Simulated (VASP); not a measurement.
```xyz
2
Lattice="0.0000 3.0047 3.0120 2.9342 0.0000 3.0120 2.9342 3.0047 0.0000" Properties=species:S:1:pos:R:3 pbc="T T T"
Hg     0.0000     0.0000     0.0000
S      1.5271     1.5024     1.5060
```

These are PBE GGA, VASP's PBE PAW potentials (set 64) (plane waves; VASP 6.6.1) values and carry that method's errors. Settings: 400 eV cut-off, 7×7×7 Γ-centred mesh, Gaussian smearing of 0.050 eV, potentials Hg S.

Q: Give the stress tensor in GPa (positive for a compressed cell).

A: 
```
 1.23   0.00   0.00
 0.00   0.98  -0.66
 0.00  -0.66   0.94
```
The pressure is its mean diagonal, 1.05 GPa.

The compound is HgS in the zinc blende structure, metacinnabar; cinnabar is the stable form. The cell was not relaxed at this level, atoms are displaced from their ideal sites.
